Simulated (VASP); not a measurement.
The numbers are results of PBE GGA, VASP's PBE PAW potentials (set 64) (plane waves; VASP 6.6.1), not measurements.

A VASP calculation is set up with these files.

### POSCAR
```
Pd
1
    0.0000000000     1.9919470000     1.9919470000
    1.9919470000     0.0000000000     1.9919470000
    1.9919470000     1.9919470000     0.0000000000
Pd
1
Direct
  0.0000000000   0.0000000000   0.0000000000
```

### KPOINTS
```
Automatic mesh
0
Gamma
  10 10 10
```

INCAR:
```
# general
SYSTEM  = Pd
PREC    = Accurate
ENCUT   = 300
LREAL   = .False.
LASPH   = .True.

# electronic loop
EDIFF   = 1E-6
NELM    = 100
ALGO    = Normal
LMAXMIX = 4

# smearing
ISMEAR  = 0
SIGMA   = 0.272

# functional
GGA     = PE

# spin
ISPIN   = 2

# ions
ISIF    = 2

# output
LWAVE   = .False.
LCHARG  = .False.
LORBIT  = 11
```

POTCAR, in this order: Pd (PBE.64 set). Program: vasp_std. The INCAR's line for the spin-polarised start is left out here.

Output

### OSZICAR
```
       N       E                     dE             d eps       ncg     rms          rms(c)
DAV:   1     0.231650598372E+02    0.23165E+02   -0.34723E+03  2000   0.538E+02
DAV:   2    -0.516500488177E+01   -0.28330E+02   -0.27275E+02  2074   0.138E+02
DAV:   3    -0.544620979312E+01   -0.28120E+00   -0.28068E+00  2168   0.146E+01
DAV:   4    -0.544769823611E+01   -0.14884E-02   -0.14883E-02  2106   0.111E+00
DAV:   5    -0.544771775856E+01   -0.19522E-04   -0.19523E-04  2278   0.111E-01    0.669E+00
DAV:   6    -0.526398156076E+01    0.18374E+00   -0.11580E+00  1988   0.921E+00    0.334E+00
DAV:   7    -0.526293506675E+01    0.10465E-02   -0.14179E-02  2102   0.847E-01    0.183E+00
DAV:   8    -0.526251891809E+01    0.41615E-03   -0.35182E-03  2040   0.370E-01    0.930E-01
DAV:   9    -0.526272859522E+01   -0.20968E-03   -0.16110E-03  2080   0.262E-01    0.667E-02
DAV:  10    -0.526278621990E+01   -0.57625E-04   -0.53672E-05  2174   0.568E-02    0.492E-02
DAV:  11    -0.526284239859E+01   -0.56179E-04   -0.20935E-04  1932   0.906E-02    0.167E-02
DAV:  12    -0.526284543850E+01   -0.30399E-05   -0.51269E-06  2126   0.165E-02    0.579E-03
DAV:  13    -0.526284591789E+01   -0.47939E-06   -0.37459E-07  1012   0.654E-03
   1 F= -.52628459E+01 E0= -.52294449E+01  d E =-.668021E-01  mag=     0.0004
```

OUTCAR:
```
------------------------ aborting loop because EDIFF is reached ----------------------------------------
  FORCE on cell =-STRESS in cart. coord.  units (eV):
  Direction    XX          YY          ZZ          XY          YZ          ZX
  --------------------------------------------------------------------------------------
  Total       -0.4778254     -0.4778254     -0.4778254      0.0000000      0.0000000      0.0000000
  in kB      -48.4302230    -48.4302230    -48.4302230      0.0000000      0.0000000      0.0000000
  external PRESSURE =     -48.4302230 kB  Pullay stress =       0.0000000 kB
  volume of cell :       15.81
      direct lattice vectors                 reciprocal lattice vectors
     0.000000000  1.991947000  1.991947000    -0.251010695  0.251010695  0.251010695
     1.991947000  0.000000000  1.991947000     0.251010695 -0.251010695  0.251010695
     1.991947000  1.991947000  0.000000000     0.251010695  0.251010695 -0.251010695
 POSITION                                       TOTAL-FORCE (eV/Angst)
 -----------------------------------------------------------------------------------
      0.00000      0.00000      0.00000         0.000000      0.000000      0.000000
 -----------------------------------------------------------------------------------
    total drift:                                0.000000      0.000000      0.000000
  FREE ENERGIE OF THE ION-ELECTRON SYSTEM (eV)
  ---------------------------------------------------
  free  energy   TOTEN  =        -5.2628459179 eV

  energy  without entropy=       -5.1960438265  energy(sigma->0) =       -5.22944487

 total charge

# of ion       s       p       d       tot
------------------------------------------
    1        0.455   0.409   8.428   9.292

 magnetization (x)

# of ion       s       p       d       tot
------------------------------------------
    1       -0.000  -0.000   0.002   0.002
```
(Selected blocks of OUTCAR.)

At this cut-off the stress carries a Pulay error, which pulls relaxed volumes low. The run has a spin-polarised start, but smearing this wide can quench the small moment that PBE tends to give stretched fcc Pd, so the vanishing moment here doesn't show that PBE's ground state is non-magnetic.

The structure is fcc Pd, scaled from a computed database's entry; how it stands against other phases isn't given here. The cell was not relaxed at this level: it is stretched past PBE's equilibrium, which is the main reason for the negative pressure.
